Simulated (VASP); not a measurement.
```yaml
crystal:
  lattice:
    - [0.00000, 2.70150, 2.77592]
    - [2.73584, 0.00000, 2.77592]
    - [2.73584, 2.70150, 0.00000]
  atoms:
    - { symbol: Ce, position: [0.00000, 0.00000, 0.00000] }
    - { symbol: O, position: [0.25000, 0.25000, 0.25000] }
    - { symbol: O, position: [0.74625, 0.75375, 0.75375] }
```

Level of theory: PBE GGA, VASP's PBE PAW potentials (set 64) (plane waves; VASP). Settings: 520 eV cut-off, 6×6×6 Γ-centred mesh, Gaussian smearing of 0.050 eV, potentials Ce O.

**Question.** Give the force on each atom (eV/Å).

**Answer.** 
| atom | Fx | Fy | Fz |
|---|---|---|---|
| Ce1 | 0.062 | 0.000 | 0.000 |
| O2 | 0.072 | 0.000 | 0.000 |
| O3 | -0.134 | 0.000 | 0.000 |

**Question.** Give the stress tensor in GPa (positive for a compressed cell).

**Answer.** 
```
-0.88   0.00   0.00
 0.00   2.03   0.06
 0.00   0.06  -4.34
```
The pressure is its mean diagonal, -1.06 GPa.

The compound is CeO2 in the fluorite structure. The cell was not relaxed at this level, atoms are displaced from their ideal sites. The run is not spin-polarised, so no magnetic state was tried.
